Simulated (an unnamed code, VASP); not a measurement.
**Li in two plane-wave programs**

Wanted: the spread between two codes on one cell, functional and k mesh. The cell is taken from a series of runs on this material, whose earlier steps may have relaxed, scaled, displaced or heated it; both programs get it as it stands.

Method: plane waves, with VASP 6.6.1 beside it; PBE, in the unnamed code.

### 1. Set-up

The cell holds 3 atoms: 3 Li. Cell: a = 3.040 Å, b = 3.040 Å, c = 33.671 Å, α = 90.0°, β = 90.0°, γ = 65.1°. Vacuum lies along c.

### 2. The unnamed code: zone-centre phonons, PBE, pair 1

The unnamed code runs on its default PAW (the set named soft_2) files.

Second derivatives magnify differences that forces hide, and they need a tight electronic threshold.

input.yaml

```yaml
crystal:
  lattice:
    - [1.6355579843, 2.563085382, 0.0]
    - [-1.6355579843, 2.563085382, 0.0]
    - [0.0, 0.0, 33.6711858045]
  atoms:
    - { symbol: Li, position: [0.0, 0.0, 0.1962719329] }
    - { symbol: Li, position: [0.5, 0.5, 0.266334695] }
    - { symbol: Li, position: [0.0, 0.0, 0.3363974571] }
  periodic: [true, true, false]
kpoints:
  mp_grid: { grid: [12, 12, 1] }
hamiltonian:
  xc: pbe
scf:
  occupations: { method: methfessel_paxton, width: 0.15 }
output:
  eigenvalues: true
phonons:
  method: dfpt
```

Command:

```console
$ dft run input.yaml --threads 8 --pin off --max-ram 14336MiB --backend cpu --events-out ev --progress --plain --runs-dir out
```

Numbers of over 12 decimals in the logs are rounded to 6 here.

The program printed:

```text
Warning: crystal.symmetry: narrowed to the stabiliser of the run's FFT grids — unitary ops 8 → 4. A phonons.method: dfpt run fills in the rows of the dynamical matrix that it does not solve by its symmetry operations, which is exact only for operations that map its FFT grids onto themselves: filled in by any other, the frequencies could depend on the order in which like atoms are typed, or, by more than the grids' own error, on where the crystal sits among the grids' points. Excluded: 4 operations. The run can therefore solve more perturbations, solve them on more k-points, or both, and cost more. [rest of the remark cut]
Engine: dft, x86_64-unknown-linux-gnu
Pseudopotentials: kind: paw
Pseudopotential: Li, paw, valence charge 3, recommended cutoff 420 eV (normal), Li.paw
Functional definition: PBE
  parameter kappa = 0.804
  parameter beta = 0.066725
  exchange = pbe_x(kappa = kappa, mu = beta*pi^2/3)
  correlation = pbe_c(beta = beta)
Crystal: 3 atoms, lattice volume = 282.304 Å³
Basis set: ecut = 420 eV, 5461 PW (Γ), exchange–correlation on 48×48×480 points (8 copies of the dense FFT grid, shifted against one another)
Bands: 9, of which v1, the nominal top of the filled ones, is band 5 counted from 1 (4 counted from 0)
Symmetry: 8 space group operations
k-points: 43 of 144 (irreducible under 4 space group operations)
Non-local potential: Li, projectors of the file, l = 0: 3, l = 1: 2, l = 2: 1
PAW form: soft (Blöchl's): semilocal exchange-correlation on the pseudo side does not see the compensation charge
PAW one-centre angular grid: Li, 110 points (default); XC on 64 Gauss nodes
Initial density: superposition of atomic densities (neutral atoms: chi_scale 0, normalization atom), corrected by the library's trained network
Initial wavefunctions: pseudopotential atomic-orbital guess
Functional: x = pbe(κ = 0.804, μ = 0.219515), c = pbe(β = 0.066725)
SCF iter   1: F=—  HF=-613.549295 eV  |F-HF|=—  |Δ(HF+E_count)|=         —  Δρ=3.59e-4  dr2=1.15e-3  ethr=1.77e-3  ⟨swp⟩=8.4  Hψ=3569  notcnv=0
preconditioner: auto → LDOS  [metal: Δε(μ)=0.060 eV  Ē_g=4.087 eV  σ=0.150 eV  W_gap=0.33  n_scr=16 (ndim 8)  ℏωp=3.8 eV  f_vac=0.696  D(μ)=1.27/eV (n_scr^D=8)  β→1.0]
SCF iter   2: F=—  HF=-613.549100 eV  |F-HF|=—  |Δ(HF+E_count)|=   1.96e-4  S|Δr|=    0.00e0  Δρ=1.05e-4  dr2=1.35e-4  ethr=1.28e-5  ⟨swp⟩=1.8  Hψ=852  notcnv=0  defer=1
SCF iter   3: F=—  HF=-613.549120 eV  |F-HF|=—  |Δ(HF+E_count)|=   2.09e-5  S|Δr|=    0.00e0  Δρ=2.48e-5  dr2=1.17e-5  ethr=1.50e-6  ⟨swp⟩=1.8  Hψ=436  notcnv=0  defer=1
SCF iter   4: F=—  HF=-613.549120 eV  |F-HF|=—  |Δ(HF+E_count)|=   2.59e-8  S|Δr|=    0.00e0  Δρ=7.95e-6  dr2=4.60e-7  ethr=1.30e-7  ⟨swp⟩=1.3  Hψ=391  notcnv=0  defer=1
SCF iter   5: F=—  HF=-613.549119 eV  |F-HF|=—  |Δ(HF+E_count)|=   1.44e-6  S|Δr|=    0.00e0  Δρ=1.43e-6  dr2=9.63e-9  ethr=5.11e-9  ⟨swp⟩=2.0  Hψ=457  notcnv=0  defer=1
SCF iter   6: F=—  HF=-613.549119 eV  |F-HF|=—  |Δ(HF+E_count)|=   2.88e-8  S|Δr|=    0.00e0  Δρ=1.69e-7  dr2=2.92e-10  ethr=1.07e-10  ⟨swp⟩=2.1  Hψ=488  notcnv=0  defer=1
SCF iter   7: F=-613.549119 eV  HF=-613.549119 eV  |F-HF|=9.61e-11  |Δ(HF+E_count)|=  4.11e-10  S|Δr|=    0.00e0  Δρ=2.31e-8  dr2=3.64e-12  ethr=1.00e-12  ⟨swp⟩=7.0  Hψ=2209  notcnv=0
the search or the solves at the SCF's close seem to have found levels that the self-consistency loop had missed (the run counts 1). By its estimate they hold under 1e-12 electrons; where the run keeps them, the occupations were computed again with them
SCF 1 converged in 7 iterations: F = -613.549119 eV  dr2 = 3.64e-12
  greatest PAW one-centre occupation: 1.000 electrons in one spin orbital (limit 2), on the Li atom at site 2 (counted from 0), in its partial waves of l = 0
DFPT response loops at Γ: preconditioner auto → none (partly filled bands, converged f_vac=0.692); β = 0.50; Broyden in place of MSR1
SCF converged after 7 iterations
Stability not checked: this state was not tested for a lower state beside it, because cold or Methfessel-Paxton smearing, or corrected tetrahedra, fill the levels in a way that the test cannot read (fill_not_monotonic; see scf.lower_state_search)
Free energy (F): -613.549119 eV
Harris-Foulkes:  -613.549119 eV  (|F-HF|=9.61e-11)
Internal energy: -613.551172 eV  (E = F + TS)
E sigma→0 (E₀):  -613.549632 eV
Entropy (-TS):   0.002053 eV (0.684 meV/atom)
Fermi energy:    -3.350075 eV
--- Per-component energies (eV) ---
  E_band       = -314.209577
  E_kinetic    = 63.069295
  E_local      = -5763.537962  (includes V_loc(G=0)·N_el)
  E_nonlocal   = -99.752492
  E_hartree    = 2780.986198
  E_xc         = -29.618496
  E_vxc        = -38.105328  (∫ρ·V_xc dr)
  E_paw        = -63.008846  (= ΣΔE_a)
  E_vpaw       = -37.855426  (= ΣTr[D̂ρ^β])
  E_aug_tail   = 0.000045  (compensation charges beyond the density's cutoff)
  E_ewald      = 2498.311086
  E_smearing   = 0.002053  (= −TS)
  E_closure    = 0.000000  (closes the sum)
  Σ components = -613.549119   (vs F -613.549119, Δ=0.00e0)
--- Band table (eV; the first three rows and the last of 43) ---
  k-point 0: bands = ["-50.2209", "-50.2207", "-49.7777", "-6.6017", "-5.5701", "-3.9486", "-2.9566", "-0.4286", "-0.1891"]
  k-point 1: bands = ["-50.2203", "-50.2201", "-49.7771", "-6.5000", "-5.4669", "-3.8353", "-2.8211", "-0.3079", "-0.0540"]
  k-point 2: bands = ["-50.2186", "-50.2185", "-49.7755", "-6.1949", "-5.1594", "-3.5012", "-2.4151", "0.0417", "0.3506"]
  k-point 42: bands = ["-50.2083", "-50.2081", "-49.7650", "-3.2265", "-2.0242", "-0.5153", "0.0793", "0.2324", "1.5686"]
--- Phonons (Γ-DFPT): 9 representative perturbations + reference, on 43 of 144 k-points (Σ response iterations 30) ---
  ASR residual: 1.626e-5 → 0.000e0 eV/Å²; symmetrization residual: 4.549e-7 eV/Å²
  The last average, over the group as it would stand without the narrowing to the FFT grids, took up to 4.444e-7 eV/Å² of the zone centre's force constants
  ASR residual per site (eV/Å²): 1.11e-5 1.63e-5 8.14e-6
  Γ frequencies (cm⁻¹): -62.56 -37.59 0.00 0.00 0.00 107.69 182.48 185.43 303.93
  non-analytic LO–TO correction: not included (Born effective charges unavailable; polar crystals: no LO–TO splitting at Γ)
```

It took 8.8 s on 8 threads of Intel Xeon Platinum 8488C (Sapphire Rapids), shared host; peak memory 0.92 GiB.

### 3. VASP: zone-centre phonons, PBE, pair 1

The same cell, functional, mesh and smearing now go to VASP, with its own data sets.

Lines of VASP's logs that name or quote its potential files are left out.

INCAR

```
SYSTEM = Li
PREC = Accurate
ENCUT = 750
EDIFF = 1E-08
NELM = 120
ISMEAR = 1
SIGMA = 0.15
LREAL = .FALSE.
ALGO = Normal
GGA = PE
NBANDS = 10
LORBIT = 11
LWAVE = .FALSE.
LCHARG = .FALSE.
ISIF = 2
IBRION = 8
LASPH = .TRUE.
GGA_COMPAT = .FALSE.
NELMDL = -8
KPAR = 2
```

POSCAR

```
Li
1.0
    1.6355579843      2.5630853820      0.0000000000
   -1.6355579843      2.5630853820      0.0000000000
    0.0000000000      0.0000000000     33.6711858045
Li
3
Direct
    0.0000000000      0.0000000000      0.1962719329
    0.5000000000      0.5000000000      0.2663346950
    0.0000000000      0.0000000000      0.3363974571
```

KPOINTS

```
Automatic mesh
0
Gamma
12 12 1
0 0 0
```

Potentials, in the order of the species: Li_sv (PBE family, release 64).

Command:

```console
$ mpirun -np 2 vasp_std
```

The program printed:

```text
[banner, memory and clock lines left out]
running    2 mpi-ranks, on    1 nodes
 distrk:  each k-point on    1 cores,    2 groups
 distr:  one band on    1 cores,    1 groups

 POSCAR found type information on POSCAR Li
 POSCAR found :  1 types and       3 ions
 LDA part: xc-table for (Slater+PW92), standard interpolation
 POSCAR, INCAR and KPOINTS ok, starting setup
 FFT: planning ... GRIDC
 FFT: planning ... GRID_SOFT
 FFT: planning ... GRID
 WAVECAR not read
 entering main loop
       N       E                     dE             d eps       ncg     rms          rms(c)
DAV:   1     0.244990349765E+02    0.24499E+02   -0.54284E+03   892   0.788E+02
DAV:   2     0.275579206998E+01   -0.21743E+02   -0.20356E+02  1280   0.130E+02
DAV:   3    -0.457286219681E+01   -0.73287E+01   -0.72864E+01  1630   0.525E+01
DAV:   4    -0.583314569110E+01   -0.12603E+01   -0.12473E+01  1314   0.290E+01
DAV:   5    -0.596817961721E+01   -0.13503E+00   -0.13500E+00  1472   0.812E+00
DAV:   6    -0.597143616331E+01   -0.32565E-02   -0.32565E-02  1284   0.138E+00
DAV:   7    -0.597150634316E+01   -0.70180E-04   -0.70180E-04  1438   0.191E-01
DAV:   8    -0.597150811958E+01   -0.17764E-05   -0.17763E-05  1414   0.315E-02    0.159E+00
DAV:   9    -0.533527389309E+01    0.63623E+00   -0.16556E+00  1032   0.239E+00    0.680E-01
DAV:  10    -0.523437031081E+01    0.10090E+00   -0.26408E-01  1266   0.119E+00    0.412E-01
DAV:  11    -0.520800300972E+01    0.26367E-01   -0.39874E-02  1292   0.517E-01    0.129E-01
DAV:  12    -0.519869566756E+01    0.93073E-02   -0.42144E-02  1210   0.435E-01    0.132E-01
DAV:  13    -0.520086413173E+01   -0.21685E-02   -0.17340E-03  1234   0.205E-01    0.548E-02
DAV:  14    -0.520194516895E+01   -0.10810E-02   -0.20318E-03  1192   0.134E-01    0.284E-02
[...]
DAV:  20    -0.520400382709E+01   -0.80011E-05   -0.30561E-07  1356   0.117E-03    0.289E-04
DAV:  21    -0.520401017981E+01   -0.63527E-05   -0.29782E-07  1084   0.114E-03    0.197E-04
DAV:  22    -0.520401224752E+01   -0.20677E-05   -0.56099E-08  1240   0.528E-04    0.102E-04
DAV:  23    -0.520401266809E+01   -0.42058E-06   -0.27931E-08  1210   0.378E-04    0.660E-05
DAV:  24    -0.520401343164E+01   -0.76354E-06   -0.17873E-08   914   0.237E-04    0.295E-05
DAV:  25    -0.520401351218E+01   -0.80541E-07   -0.12933E-09   988   0.980E-05    0.133E-05
DAV:  26    -0.520401354849E+01   -0.36316E-07   -0.82131E-10   824   0.616E-05    0.472E-06
DAV:  27    -0.520401355125E+01   -0.27600E-08    0.46483E-11   928   0.238E-05
   1 F= -.52040136E+01 E0= -.52046869E+01  d E =0.202001E-02
 Linear response reoptimize wavefunctions to high precision
DAV:   1    -0.520401355287E+01   -0.16186E-08    0.89114E-11  1008   0.151E-05
DAV:   2    -0.520401355286E+01    0.14325E-10    0.11591E-10   878   0.412E-06
 Linear response DOF=           6
 Linear response progress:
  Degree of freedom:   1/  6
       N       E                     dE             d eps       ncg     rms          rms(c)
RMM:   1    -0.187080765524E+00   -0.18708E+00    0.12832E+00   968   0.167E+01
RMM:   2    -0.192505081547E+00   -0.54243E-02   -0.25723E-02  1477   0.128E+00    0.163E-02
RMM:   3    -0.192811327758E+00   -0.30625E-03   -0.32232E-03  1772   0.443E-01    0.944E-03
RMM:   4    -0.192808206608E+00    0.31212E-05   -0.46457E-04  1854   0.194E-01    0.372E-03
RMM:   5    -0.192820650254E+00   -0.12444E-04   -0.11986E-04  1839   0.929E-02    0.262E-03
RMM:   6    -0.192836652722E+00   -0.16002E-04   -0.28161E-05  1913   0.499E-02    0.144E-03
RMM:   7    -0.192845664191E+00   -0.90115E-05   -0.13711E-06  1994   0.785E-03    0.801E-04
RMM:   8    -0.192856433466E+00   -0.10769E-04   -0.83390E-07  1955   0.384E-03    0.262E-04
RMM:   9    -0.192860303166E+00   -0.38697E-05   -0.18806E-06  2089   0.152E-03    0.846E-05
RMM:  10    -0.192861898308E+00   -0.15951E-05   -0.16771E-06  2140   0.607E-04    0.208E-05
RMM:  11    -0.192862334138E+00   -0.43583E-06    0.24752E-07  2145   0.325E-04    0.273E-05
RMM:  12    -0.192862361308E+00   -0.27170E-07   -0.46211E-07  2083   0.184E-04    0.208E-05
RMM:  13    -0.192862143489E+00    0.21782E-06    0.79646E-10  2045   0.147E-04    0.301E-06
RMM:  14    -0.192862098769E+00    0.44721E-07   -0.17448E-07  2124   0.744E-05    0.280E-06
RMM:  15    -0.192862141148E+00   -0.42379E-07   -0.14527E-08  2073   0.483E-05    0.145E-06
RMM:  16    -0.192862162109E+00   -0.20961E-07   -0.43697E-09  2040   0.336E-05    0.465E-07
RMM:  17    -0.192862143238E+00    0.18871E-07    0.50052E-08  1991   0.232E-05    0.850E-07
[...]
RMM:   7    -0.192400505471E+00   -0.99539E-05   -0.23813E-06  1925   0.929E-03    0.805E-04
RMM:   8    -0.192413857552E+00   -0.13352E-04   -0.13299E-06  1982   0.524E-03    0.183E-04
RMM:   9    -0.192413136647E+00    0.72090E-06    0.16707E-06  2089   0.216E-03    0.142E-04
RMM:  10    -0.192415377667E+00   -0.22410E-05    0.10608E-06  2169   0.111E-03    0.586E-05
RMM:  11    -0.192416709556E+00   -0.13319E-05    0.51832E-06  2076   0.612E-04    0.322E-05
RMM:  12    -0.192417075818E+00   -0.36626E-06   -0.19870E-05  2223   0.483E-04    0.340E-05
RMM:  13    -0.192416797187E+00    0.27863E-06   -0.13531E-05  1996   0.415E-04    0.374E-06
RMM:  14    -0.192416770136E+00    0.27051E-07   -0.12518E-05  2116   0.284E-04    0.440E-06
[...]
N       E                     dE             d eps       ncg     rms          rms(c)
RMM:   1    -0.184263331308E+00   -0.18426E+00    0.12422E+00  1177   0.126E+01
RMM:   2    -0.189806271180E+00   -0.55429E-02   -0.24092E-02  1593   0.919E-01    0.254E-02
RMM:   3    -0.190083257938E+00   -0.27699E-03   -0.31359E-03  1711   0.316E-01    0.131E-02
RMM:   4    -0.190066479295E+00    0.16779E-04   -0.52157E-04  1785   0.138E-01    0.235E-03
RMM:   5    -0.190085429313E+00   -0.18950E-04   -0.16981E-05  1891   0.199E-02    0.124E-03
RMM:   6    -0.190115872115E+00   -0.30443E-04   -0.35276E-06  1790   0.964E-03    0.582E-04
RMM:   7    -0.190136586287E+00   -0.20714E-04   -0.92518E-07  1926   0.380E-03    0.148E-04
RMM:   8    -0.190140268349E+00   -0.36821E-05    0.50255E-08  2032   0.125E-03    0.690E-05
RMM:   9    -0.190139829490E+00    0.43886E-06    0.36022E-06  2060   0.565E-04    0.418E-05
RMM:  10    -0.190139253673E+00    0.57582E-06    0.81837E-07  1998   0.288E-04    0.611E-05
RMM:  11    -0.190140424573E+00   -0.11709E-05    0.16688E-06  1777   0.243E-04    0.143E-05
RMM:  12    -0.190140494737E+00   -0.70164E-07    0.55868E-07  1955   0.114E-04    0.137E-05
RMM:  13    -0.190140475139E+00    0.19597E-07    0.73722E-07  1972   0.695E-05    0.104E-05
RMM:  14    -0.190140508465E+00   -0.33325E-07    0.16011E-07  1940   0.448E-05    0.711E-06
RMM:  15    -0.190140516589E+00   -0.81243E-08    0.33095E-07  1889   0.347E-05    0.163E-06
RMM:  16    -0.190140497426E+00    0.19163E-07    0.84942E-08  1965   0.219E-05    0.856E-07
RMM:  17    -0.190140494696E+00    0.27298E-08    0.13011E-07  1748   0.152E-05    0.769E-07
RMM:  18    -0.190140504356E+00   -0.96607E-08    0.36535E-08  1730   0.120E-05    0.352E-07
 first order change of Fermi-energy  -0.14101E-03
 force on displaced ion       2 direction 1 :  -0.634   0.000   0.000
 Linear response progress:
  Degree of freedom:   5/  6
       N       E                     dE             d eps       ncg     rms          rms(c)
RMM:   1    -0.183148903848E+00   -0.18315E+00    0.19967E+00  1182   0.135E+01
RMM:   2    -0.189049431676E+00   -0.59005E-02   -0.24360E-02  1560   0.926E-01    0.265E-02
RMM:   3    -0.189334263334E+00   -0.28483E-03   -0.33807E-03  1770   0.321E-01    0.142E-02
RMM:   4    -0.189294655263E+00    0.39608E-04   -0.55696E-04  1846   0.141E-01    0.252E-03
RMM:   5    -0.189308311300E+00   -0.13656E-04   -0.21286E-05  1890   0.206E-02    0.111E-03
RMM:   6    -0.189334161229E+00   -0.25850E-04   -0.47476E-06  1865   0.961E-03    0.530E-04
RMM:   7    -0.189355369562E+00   -0.21208E-04   -0.12592E-06  1930   0.418E-03    0.136E-04
RMM:   8    -0.189358322565E+00   -0.29530E-05   -0.98179E-07  2086   0.151E-03    0.751E-05
RMM:   9    -0.189358100916E+00    0.22165E-06    0.15693E-06  2133   0.679E-04    0.614E-05
RMM:  10    -0.189358029332E+00    0.71583E-07    0.15027E-06  2166   0.363E-04    0.695E-05
RMM:  11    -0.189357603441E+00    0.42589E-06    0.26020E-06  1827   0.296E-04    0.396E-05
RMM:  12    -0.189358118447E+00   -0.51501E-06    0.86955E-07  1957   0.182E-04    0.221E-05
RMM:  13    -0.189358506998E+00   -0.38855E-06    0.12070E-06  2046   0.108E-04    0.127E-05
RMM:  14    -0.189358754728E+00   -0.24773E-06    0.31459E-07  2015   0.772E-05    0.123E-05
RMM:  15    -0.189358782546E+00   -0.27818E-07    0.51299E-07  2009   0.514E-05    0.121E-05
RMM:  16    -0.189358739722E+00    0.42823E-07    0.96726E-08  2052   0.317E-05    0.969E-06
RMM:  17    -0.189358673391E+00    0.66331E-07    0.16088E-07  1948   0.230E-05    0.639E-06
RMM:  18    -0.189358628262E+00    0.45130E-07    0.18176E-09  1959   0.180E-05    0.417E-06
RMM:  19    -0.189358543790E+00    0.84472E-07    0.35127E-08  1949   0.156E-05    0.106E-06
RMM:  20    -0.189358532824E+00    0.10965E-07   -0.15449E-08  1884   0.973E-06    0.455E-07
RMM:  21    -0.189358533801E+00   -0.97659E-09   -0.62336E-09  1502   0.754E-06    0.454E-07
 first order change of Fermi-energy  -0.28883E-03
 force on displaced ion       2 direction 2 :   0.000   0.047   0.000
 Linear response progress:
  Degree of freedom:   6/  6
       N       E                     dE             d eps       ncg     rms          rms(c)
RMM:   1    -0.191534144420E+00   -0.19153E+00    0.13242E+00  1252   0.129E+01
RMM:   2    -0.194484827777E+00   -0.29507E-02   -0.22262E-02  1743   0.932E-01    0.502E-02
RMM:   3    -0.194229521431E+00    0.25531E-03   -0.25146E-04  2129   0.378E-01    0.449E-02
RMM:   4    -0.194160330914E+00    0.69191E-04   -0.56847E-04  1997   0.182E-01    0.150E-02
RMM:   5    -0.194146156239E+00    0.14175E-04   -0.12316E-04  1847   0.911E-02    0.686E-03
RMM:   6    -0.194133367449E+00    0.12789E-04    0.83924E-06  1992   0.543E-02    0.164E-03
RMM:   7    -0.194140270867E+00   -0.69034E-05    0.31181E-06  2247   0.230E-02    0.120E-03
RMM:   8    -0.194155227094E+00   -0.14956E-04   -0.60294E-05  2086   0.204E-02    0.584E-04
RMM:   9    -0.194168327560E+00   -0.13100E-04   -0.47709E-05  2211   0.171E-02    0.445E-04
RMM:  10    -0.194169899688E+00   -0.15721E-05   -0.49013E-05  2138   0.160E-02    0.297E-04
RMM:  11    -0.194166171057E+00    0.37286E-05   -0.44049E-05  2224   0.147E-02    0.155E-04
RMM:  12    -0.194165437682E+00    0.73337E-06   -0.40119E-05  2332   0.138E-02    0.106E-04
RMM:  13    -0.194167481317E+00   -0.20436E-05   -0.37194E-05  2192   0.133E-02    0.616E-05
RMM:  14    -0.194168513451E+00   -0.10321E-05   -0.33718E-05  2218   0.128E-02    0.642E-05
RMM:  15    -0.194169410891E+00   -0.89744E-06   -0.30269E-05  2200   0.123E-02    0.373E-05
RMM:  16    -0.194169774875E+00   -0.36398E-06   -0.26945E-05  2355   0.119E-02    0.435E-05
RMM:  17    -0.194169827431E+00   -0.52556E-07   -0.23910E-05  2173   0.116E-02    0.714E-05
RMM:  18    -0.194171849402E+00   -0.20220E-05   -0.20610E-05  2049   0.113E-02    0.250E-05
RMM:  19    -0.194172008974E+00   -0.15957E-06   -0.17433E-05  2246   0.110E-02    0.235E-05
RMM:  20    -0.194172211091E+00   -0.20212E-06   -0.14718E-05  2327   0.107E-02    0.219E-05
RMM:  21    -0.194172190833E+00    0.20258E-07   -0.12014E-05  2282   0.104E-02    0.344E-05
RMM:  22    -0.194172640957E+00   -0.45012E-06   -0.96224E-06  2230   0.102E-02    0.365E-05
RMM:  23    -0.194173299337E+00   -0.65838E-06   -0.74079E-06  2157   0.994E-03    0.311E-05
RMM:  24    -0.194173654355E+00   -0.35502E-06   -0.54223E-06  2211   0.971E-03    0.365E-05
 first order change of Fermi-energy   0.17439E-04
 force on displaced ion       2 direction 3 :   0.000   0.000  -1.636
 Linear response finished
```

[end of part 1 of 2]

[Lines on the potential files, build, host, timing and source positions are cut from VASP's logs without a mark.]

[Logs are printed without paths, hosts, clocks, repeated set-up lines and the standing remarks that a program may print on its own settings, such as how far it seeks lower states.]

[Hosts, paths, dates, database ids (printed as entryN), source tags and the programs' standing remarks are cut or masked in the printed files.]

[VASP runs that did not converge can be left out without a line of their own.]
